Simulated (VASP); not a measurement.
Li$_{2}$O (antifluorite) is relaxed at rising pressure, each step from the one before. Symmetry mostly holds the structure type, and other phases were not tried. The mesh follows the cell, and a change of mesh leaves a small step in the series.

Input:

Space group Fm-3m (No. 225); a = b = c = 4.620 Å, α = β = γ = 90.00°

```csv
atom,site,symmetry,x,y,z
Li,8c,-43m,0.2500,0.2500,0.2500
O,4a,m-3m,0.0000,0.0000,0.0000
```
(The calculation used a cell of 3 atoms; values per cell refer to that cell.)

Computed with PBE GGA, VASP's PBE PAW potentials (set 64) (plane waves; VASP). Settings: 620 eV cut-off, 8×8×8 Γ-centred mesh, Gaussian smearing of 0.050 eV, potentials Li_sv O.

| P (GPa) | V (Å³/atom) | H − H(0) (eV/atom) | space group | k-mesh |
|---|---|---|---|---|
| 0 | 8.22 | 0.000 | Fm-3m | 8×8×8 |
| 5 | (withheld) | (withheld) | Fm-3m | 8×8×8 |
| 10 | 7.42 | 0.490 | Fm-3m | 9×9×9 |
| 20 | (withheld) | (withheld) | Fm-3m | 9×9×9 |
| 30 | 6.51 | 1.359 | Fm-3m | 9×9×9 |
| 45 | 6.06 | 1.950 | Fm-3m | 9×9×9 |

Problem. Fill in the missing entries.

Solution. 
- 20, V (Å³/atom): 6.90
- 20, H − H(0) (eV/atom): 0.939
- 5, V (Å³/atom): 7.77
- 5, H − H(0) (eV/atom): 0.251

Pressures at which the relaxation failed are left out.

The compound is Li2O in the antifluorite structure.
